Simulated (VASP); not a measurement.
Output of a VASP run:

File OSZICAR:
```
       N       E                     dE             d eps       ncg     rms          rms(c)
DAV:   1     0.109665154606E+03    0.10967E+03   -0.14120E+04  1770   0.162E+03
DAV:   2    -0.317535550683E+02   -0.14142E+03   -0.13825E+03  2274   0.334E+02
DAV:   3    -0.360405008493E+02   -0.42869E+01   -0.42833E+01  2281   0.573E+01
DAV:   4    -0.360665847307E+02   -0.26084E-01   -0.26080E-01  2190   0.481E+00
DAV:   5    -0.360667982078E+02   -0.21348E-03   -0.21347E-03  2246   0.403E-01    0.441E+01
DAV:   6    -0.303646497848E+02    0.57021E+01   -0.31273E+01  2022   0.385E+01    0.406E+01
DAV:   7    -0.302480501638E+02    0.11660E+00   -0.84794E-01  2127   0.849E+00    0.281E+01
DAV:   8    -0.302181620930E+02    0.29888E-01   -0.29972E-01  2204   0.563E+00    0.625E+00
DAV:   9    -0.302038286951E+02    0.14333E-01   -0.53297E-02  2148   0.213E+00    0.169E+00
DAV:  10    -0.302039457190E+02   -0.11702E-03   -0.49046E-03  2416   0.546E-01    0.315E-01
DAV:  11    -0.302039144485E+02    0.31271E-04   -0.30269E-04  2086   0.143E-01    0.224E-01
DAV:  12    -0.302039290548E+02   -0.14606E-04   -0.58328E-05  2317   0.578E-02    0.614E-02
DAV:  13    -0.302039299180E+02   -0.86325E-06   -0.23823E-06  2467   0.116E-02    0.182E-02
DAV:  14    -0.302039301718E+02   -0.25379E-06   -0.10385E-06  2036   0.735E-03    0.396E-03
DAV:  15    -0.302039301046E+02    0.67273E-07   -0.10259E-07  1501   0.250E-03
   1 F= -.30203930E+02 E0= -.30203930E+02  d E =-.224474E-18
```

File OUTCAR:
```
------------------------ aborting loop because EDIFF is reached ----------------------------------------
  FORCE on cell =-STRESS in cart. coord.  units (eV):
  Direction    XX          YY          ZZ          XY          YZ          ZX
  --------------------------------------------------------------------------------------
  Total       -2.6100814     -0.7512421     -2.6100814      0.0000000     -0.0000000      0.0000000
  in kB     -123.1909723    -35.4572249   -123.1909723      0.0000000     -0.0000000      0.0000000
  external PRESSURE =     -93.9463898 kB  Pullay stress =       0.0000000 kB
  volume of cell :       33.95
      direct lattice vectors                 reciprocal lattice vectors
     0.000000000  2.536209569  2.586933761    -0.193279011  0.197144592  0.193279011
     2.586933761  0.000000000  2.586933761     0.193279011 -0.197144592  0.193279011
     2.586933761  2.536209569  0.000000000     0.193279011  0.197144592 -0.193279011
 POSITION                                       TOTAL-FORCE (eV/Angst)
 -----------------------------------------------------------------------------------
      0.00000      0.00000      0.00000         0.000000      0.000000      0.000000
      1.29347      1.26810      1.29347         0.000000     -0.000000      0.000000
      3.88040      3.80431      3.88040        -0.000000      0.000000     -0.000000
 -----------------------------------------------------------------------------------
    total drift:                                0.000000     -0.000000      0.000000
  FREE ENERGIE OF THE ION-ELECTRON SYSTEM (eV)
  ---------------------------------------------------
  free  energy   TOTEN  =       -30.2039301046 eV

  energy  without entropy=      -30.2039301046  energy(sigma->0) =      -30.20393010
```
(Selected blocks of OUTCAR.)

File POSCAR:
```
HfO2
1
    0.0000000000     2.5362095691     2.5869337605
    2.5869337605     0.0000000000     2.5869337605
    2.5869337605     2.5362095691     0.0000000000
Hf O
1 2
Direct
  0.0000000000   0.0000000000   0.0000000000
  0.2500000000   0.2500000000   0.2500000000
  0.7500000000   0.7500000000   0.7500000000
```

Task: Write an INCAR and KPOINTS that could have produced this output.

Result: One answer among several that fit: the input of the run itself, PBE GGA, plane waves, VASP's PBE PAW potentials (set 64).

KPOINTS:
```
Automatic mesh
0
Gamma
8 8 8
0 0 0
```

### INCAR
```
ISMEAR=0   ! Gaussian
GGA=PE   ! PBE
NELM=100   ! most electronic steps
LWAVE=.FALSE.
LREAL=.FALSE.
ISIF=2   ! forces and stress, cell fixed
SIGMA=0.05   ! width (eV)
ALGO=Normal
ENCUT=600
PREC=Accurate
LASPH=.TRUE.
EDIFF=1E-7
LCHARG=.FALSE.
LMAXMIX=6   ! l cut-off of mixed one-centre charges
SYSTEM=HfO2
```

POTCAR, in this order: Hf_pv O (PBE.64 set). Program: vasp_std.

The compound is HfO2 in the fluorite structure, the high-temperature cubic form, which is unstable at 0 K; the monoclinic form is the stable one. This cell was strained or had an atom moved on purpose.
